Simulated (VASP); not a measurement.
# TcRh (P4/mmm) in VASP: a series of runs

Runs on TcRh. Level: PBEsol. Tasks: single point, relaxation of volume and atoms at fixed shape.

Everything below comes from runs of VASP 6.6.1. Logs are shortened: lines on timing, memory, paths and dates and some standing lists are left out, and cuts for length are marked.

## Step 1: The cell of the first run

It takes space group P4/mmm (No. 123, tetragonal). Conventional cell: a = 2.684 Å, b = 2.684 Å, c = 3.796 Å, α = 90.00°, β = 90.00°, γ = 90.00°. Tc (site symmetry 4/mmm) has 4 Tc at 2.68 Å and 8 Rh at 2.68 Å within 3.5 Å. Within 3.5 Å of Rh (site symmetry 4/mmm) lie 8 Tc at 2.68 Å and 4 Rh at 2.68 Å.

## Step 2: Single point, PBEsol

The input, INCAR:

```
PREC     = Accurate       # precision mode
ENCUT    = 520            # plane-wave cutoff, eV
EDIFF    = 1E-6           # SCF threshold, eV
ISMEAR   = -1             # smearing method
SIGMA    = 0.05           # smearing width, eV
LREAL    = False          # projectors in reciprocal space
LASPH    = True           # aspherical terms in the spheres
NELM     = 100            # most SCF steps
ALGO     = Normal         # electronic algorithm
ISIF     = 2              # what is computed and relaxed
LWAVE    = False          # write WAVECAR
LCHARG   = False          # write CHGCAR
GGA      = PS             # functional
NBANDS   = 36             # bands
```

The input, KPOINTS:

```
regular mesh
0
Gamma
  6 6 6
```

The input, POSCAR:

```
TcRh
1.0
    3.7957123282      0.0000000000      0.0000000000
    0.0000000000      3.7957123282      0.0000000000
    0.0000000000      0.0000000000      3.7957123282
Tc Rh
2 2
Direct
    0.0000000000      0.0000000000      0.0000000000
    0.0000000000      0.5000000000      0.5000000000
    0.5000000000      0.0000000000      0.5000000000
    0.5000000000      0.5000000000      0.0000000000
```

Potentials or basis: VASP PAW PBE potentials, release 64 (Tc_pv, Rh_pv).

On the command line:

```sh
$ cat potpaw_PBE.64/Tc_pv/POTCAR potpaw_PBE.64/Rh_pv/POTCAR > POTCAR
$ mpirun -np 1 vasp_std > vasp.out
```

OUTCAR:

```text
PREC = Accurate
   ENCUT = 520
   EDIFF = 1E-6
   ISMEAR = -1
   LREAL = False
   LASPH = True
   NELM = 100
   ISIF = 2
   GGA = PS

 ion  position               nearest neighbor table
   1  0.000  0.000  0.000-   2 2.68   3 2.68   4 2.68   2 2.68   3 2.68   2 2.68   4 2.68   2 2.68
                             3 2.68   4 2.68   3 2.68   4 2.68
   2  0.000  0.500  0.500-   1 2.68   3 2.68   4 2.68   1 2.68   4 2.68   1 2.68   3 2.68   1 2.68
                             3 2.68   4 2.68   4 2.68   3 2.68
   3  0.500  0.000  0.500-   1 2.68   2 2.68   4 2.68   1 2.68   4 2.68   2 2.68   4 2.68   4 2.68
                             1 2.68   2 2.68   1 2.68   2 2.68
   4  0.500  0.500  0.000-   1 2.68   2 2.68   3 2.68   2 2.68   3 2.68   1 2.68   3 2.68   3 2.68
                             1 2.68   2 2.68   2 2.68   1 2.68

  LATTYP: Found a simple cubic cell.
 ALAT       =     3.7957123282

  Lattice vectors:

 A1 = (   3.7957123282,   0.0000000000,   0.0000000000)
 A2 = (   0.0000000000,   3.7957123282,   0.0000000000)
 A3 = (   0.0000000000,   0.0000000000,   3.7957123282)

Analysis of symmetry for initial positions (statically):
=====================================================================
 Subroutine PRICEL returns following result:

  LATTYP: Found a simple tetragonal cell.
 ALAT       =     2.6839739267
 C/A-ratio  =     1.4142135624

  Lattice vectors:

 A1 = (   0.0000000000,   1.8978561641,  -1.8978561641)
 A2 = (   0.0000000000,   1.8978561641,   1.8978561641)
 A3 = (   3.7957123282,   0.0000000000,   0.0000000000)

   2 primitive cells build up your supercell.

 Routine SETGRP: Setting up the symmetry group for a
 simple cubic supercell.

 Subroutine GETGRP returns: Found 16 space group operations
 (whereof 16 operations were pure point group operations)
 out of a pool of 48 trial point group operations.

The static configuration has the point symmetry D_4h.

Analysis of symmetry for dynamics (positions and initial velocities):
=====================================================================
 Subroutine PRICEL returns following result:

  LATTYP: Found a simple tetragonal cell.
 ALAT       =     2.6839739267
 C/A-ratio  =     1.4142135624

  Lattice vectors:

 A1 = (   0.0000000000,   1.8978561641,  -1.8978561641)
 A2 = (   0.0000000000,   1.8978561641,   1.8978561641)
 A3 = (   3.7957123282,   0.0000000000,   0.0000000000)

   2 primitive cells build up your supercell.

 Routine SETGRP: Setting up the symmetry group for a
 simple cubic supercell.

 Subroutine GETGRP returns: Found 16 space group operations
 (whereof 16 operations were pure point group operations)
 out of a pool of 48 trial point group operations.

The dynamic configuration has the point symmetry D_4h.

 Subroutine INISYM returns: Found 16 space group operations
 (whereof 16 operations are pure point group operations),
 and found     2 'primitive' translations

----------------------------------------------------------------------------------------

                                     Primitive cell

  volume of cell :      27.3432

  direct lattice vectors                    reciprocal lattice vectors
     0.000000000  1.897856164 -1.897856164     0.000000000  0.263455160 -0.263455160
     0.000000000  1.897856164  1.897856164     0.000000000  0.263455160  0.263455160
     3.795712328  0.000000000  0.000000000     0.263455160  0.000000000  0.000000000

  length of vectors
     2.683973927  2.683973927  3.795712328     0.372581861  0.372581861  0.263455160

  position of ions in fractional coordinates (direct lattice)
     0.000000000  0.000000000  0.000000000
     0.500000000  0.500000000  0.500000000

  ion indices of the primitive-cell ions
   primitive index   ion index
                 1           1
                 2           3

----------------------------------------------------------------------------------------

 KPOINTS: regular mesh

Automatic generation of k-mesh.
 Grid dimensions read from file:
 generate k-points for:    6    6    6

 Generating k-lattice:

  Cartesian coordinates                     Fractional coordinates (reciprocal lattice)
     0.043909193  0.000000000  0.000000000     0.166666667  0.000000000  0.000000000
     0.000000000  0.043909193  0.000000000     0.000000000  0.166666667  0.000000000
     0.000000000  0.000000000  0.043909193     0.000000000  0.000000000  0.166666667

  Length of vectors
     0.043909193  0.043909193  0.043909193

  Shift w.r.t. Gamma in fractional coordinates (k-lattice)
     0.000000000  0.000000000  0.000000000

 Subroutine IBZKPT returns following result:
 ===========================================

 Found     40 irreducible k-points:

 Following reciprocal coordinates:
            Coordinates               Weight
  0.000000  0.000000  0.000000      1.000000
  0.166667  0.000000  0.000000      2.000000
  0.000000  0.166667  0.000000      4.000000
  0.333333  0.000000  0.000000      2.000000
  0.000000  0.333333  0.000000      4.000000
  0.500000  0.000000  0.000000      1.000000
[... 16 lines left out ...]
  0.166667  0.166667  0.166667      8.000000
  0.333333  0.166667  0.166667      8.000000
 [... further k-points ...]
   k-points           NKPTS =     40   k-points in BZ     NKDIM =     40   number of bands    NBANDS=     36
   number of dos      NEDOS =    301   number of ions     NIONS =      4
   total plane-waves  NPLWV =  21952
   dimension x,y,z NGX =    28 NGY =   28 NGZ =   28
   dimension x,y,z NGXF=    56 NGYF=   56 NGZF=   56
   ions per type =               2   2
   NGX,Y,Z   is equivalent  to a cutoff of  12.26, 12.26, 12.26 a.u.
   NGXF,Y,Z  is equivalent  to a cutoff of  24.53, 24.53, 24.53 a.u.
 SYSTEM =  unknown system
   PREC   = accura    normal or accurate (medium, high low for compatibility)
   ISTART =      0    job   : 0-new  1-cont  2-samecut
   ICHARG =      2    charge: 1-file 2-atom 10-const
   ISPIN  =      1    spin polarized calculation?
   LNONCOLLINEAR =      F non collinear calculations
   LSORBIT =      F    spin-orbit coupling
   LASPH  =      T    aspherical Exc in radial PAW
   ENCUT  =  520.0 eV  38.22 Ry    6.18 a.u.   7.06  7.06  7.06*2*pi/ulx,y,z
   NELM   =    100;   NELMIN=  2; NELMDL= -5     # of ELM steps
   EDIFF  = 0.1E-05   stopping-criterion for ELM
   LREAL  =      F    real-space projection
   EDIFFG = 0.1E-04   stopping-criterion for IOM
   NSW    =      0    number of steps for IOM
   IBRION =     -1    ionic relax: 0-MD 1-quasi-New 2-CG
   NFREE  =      0    steps in history (QN), initial steepest desc. (CG)
   ISIF   =      2    stress and relaxation
   ISYM   =      2    0-nonsym 1-usesym 2-fastsym
   POTIM  = 0.5000    time-step for ionic-motion
   TEBEG  =    0.0;   TEEND  =   0.0 temperature during run
   PSTRESS=    0.0 pullay stress
   NELECT =      56.0000    total number of electrons
   NUPDOWN=      -1.0000    fix difference up-down
   EMIN   =  10.00;   EMAX   =-10.00  energy-range for DOS
[... 5 lines left out ...]
     AMIX     =   0.40;   BMIX     =  1.00
     AMIX_MAG =   1.60;   BMIX_MAG =  1.00
  volume/ion in A,a.u.               =      13.67        92.26
  Fermi-wavevector in a.u.,A,eV,Ry     =   1.650102  3.118241 37.046457  2.722838
  Thomas-Fermi vector in A             =   2.739109
   LORBIT       =      0    0 simple, 1 ext, 2 COOP (PROOUT), +10 PAW based schemes
   GGA     = PS    functional components
   LHFCALC =     F    Hartree Fock is set to
   AEXX    =    0.0000 exact exchange contribution
   IVDW    =     0    specifies the selected vdW correction
   LEPSILON=     F    determine dielectric tensor
   LRPA    =     F    only Hartree local field effects (RPA)
 non-spin polarized calculation
  energy-cutoff  :      520.00
  volume of cell :       54.69
 maximum number of plane-waves:      1492
   NGX = 15   NGY = 15   NGZ = 15

 number of electron      56.0000037 magnetization

 Free energy of the ion-electron system (eV)
  ---------------------------------------------------
  ext. energy  EPLUGINS =         0.00000000
  ---------------------------------------------------
  free energy    TOTEN  =       -39.17617175 eV

  energy without entropy =      -39.14332895  energy(sigma->0) =      -39.15975035

 E-fermi :  12.8418     XC(G=0): -14.2445

 val. band max:       12.8383531912   @ k =   0.0000   0.3333   0.1667
 cond. band min:      12.8495148789   @ k =   0.5000   0.0000   0.0000
 fundamental gap:      0.0111616877
 Fermi energy:        12.8417547374

 k-point     1 :       0.0000    0.0000    0.0000
  band No.  band energies     occupation
      1     -34.1498      2.00000
      2     -34.1498      2.00000
      3     -34.0687      2.00000
      4     -33.9611      2.00000
      5     -33.7869      2.00000
      6     -33.7869      2.00000
[... 28 lines left out ...]
     35      16.2761      0.00000
     36      16.3497      0.00000

 k-point     2 :       0.1667    0.0000    0.0000
  band No.  band energies     occupation
      1     -34.1479      2.00000
      2     -34.1479      2.00000
      3     -34.0644      2.00000
      4     -33.9632      2.00000
      5     -33.7861      2.00000
      6     -33.7861      2.00000
[... 28 lines left out ...]
     35      18.2975      0.00000
     36      18.2975      0.00000

 k-point     3 :       0.0000    0.1667    0.0000
  band No.  band energies     occupation
      1     -34.1262      2.00000
      2     -34.1259      2.00000
      3     -34.0602      2.00000
      4     -33.9671      2.00000
      5     -33.8120      2.00000
      6     -33.8116      2.00000
[... 28 lines left out ...]
     35      18.3447      0.00000
     36      18.3964      0.00000
[... 742 lines left out ...]
 k-point    23 :       0.1667    0.1667    0.1667
  band No.  band energies     occupation
      1     -34.1588      2.00000
      2     -34.0511      2.00000
      3     -34.0499      2.00000
      4     -33.9751      2.00000
      5     -33.8892      2.00000
      6     -33.7768      2.00000
[... 28 lines left out ...]
     35      18.0773      0.00000
     36      18.4019      0.00000

 k-point    24 :       0.3333    0.1667    0.1667
  band No.  band energies     occupation
      1     -34.1580      2.00000
      2     -34.0475      2.00000
      3     -34.0468      2.00000
      4     -33.9813      2.00000
      5     -33.8903      2.00000
      6     -33.7756      2.00000
[... 28 lines left out ...]
     35      19.7504      0.00000
     36      19.8004      0.00000

 [... further k-points ...]
[... 5 lines left out ...]
  --------------------------------------------------------------------------------------
  -------------------------------------------------------------------------------------
  Total        1.6819669     -1.0421113     -1.0421113     -0.0000000     -0.0000000      0.0000000
  in kB       49.2774433    -30.5312653    -30.5312653     -0.0000000     -0.0000000      0.0000000
  external PRESSURE =      -3.9283624 kB  Pullay stress =       0.0000000 kB

 VOLUME and BASIS-vectors are now :
 -----------------------------------------------------------------------------
  energy-cutoff  :      520.00
  volume of cell :       54.69
      direct lattice vectors                 reciprocal lattice vectors
     3.795712328  0.000000000  0.000000000     0.263455160  0.000000000  0.000000000
     0.000000000  3.795712328  0.000000000     0.000000000  0.263455160  0.000000000
     0.000000000  0.000000000  3.795712328     0.000000000  0.000000000  0.263455160

 POSITION                                       TOTAL-FORCE (eV/Angst)
 -----------------------------------------------------------------------------------
      0.00000      0.00000      0.00000         0.000000     -0.000000      0.000000
      0.00000      1.89786      1.89786         0.000000      0.000000      0.000000
      1.89786      0.00000      1.89786        -0.000000     -0.000000     -0.000000
      1.89786      1.89786      0.00000        -0.000000     -0.000000      0.000000
 -----------------------------------------------------------------------------------
    total drift:                                0.000000      0.000000      0.000000

  FREE ENERGIE OF THE ION-ELECTRON SYSTEM (eV)
  ---------------------------------------------------
  free  energy   TOTEN  =       -39.1761717481 eV

  energy  without entropy=      -39.1433289529  energy(sigma->0) =      -39.15975035
```

Run time: 82 s. Hardware: 1 thread of Intel Xeon 6975P-C, shared host; peak memory 0.2 GiB.

Results:

```yaml
Free_energy: -39.1762 eV
Pressure: -0.4 GPa
Band_gap_on_the_k_mesh: zero (bands 28 and 29 overlap by 2.80 eV)
```

Levels at points of the mesh, in eV from the Fermi level:
```tsv
k point	band 26	band 27	band 28	band 29	band 30	band 31
(0.00, 0.00, 0.00)	0.91	2.10	2.13	2.13	2.18	2.31
(0.50, 0.00, 0.00)	-1.56	-0.97	-0.44	0.01	0.01	0.31
(0.00, 0.50, 0.00)	-0.79	-0.71	-0.71	-0.28	-0.28	0.59
(0.50, 0.50, 0.00)	-2.17	-0.63	-0.63	-0.35	-0.35	-0.29
(0.00, 0.50, 0.50)	-2.11	-1.38	-1.38	-0.67	-0.67	0.58
(0.50, 0.50, 0.50)	0.69	0.86	0.86	0.96	0.96	1.49
```

Caveat: the stress differs along the axes, from -3 to 5 GPa; the PAW data sets were made with another functional, which shifts forces and pressure a little.

(Part 1 of 2 ends here.)
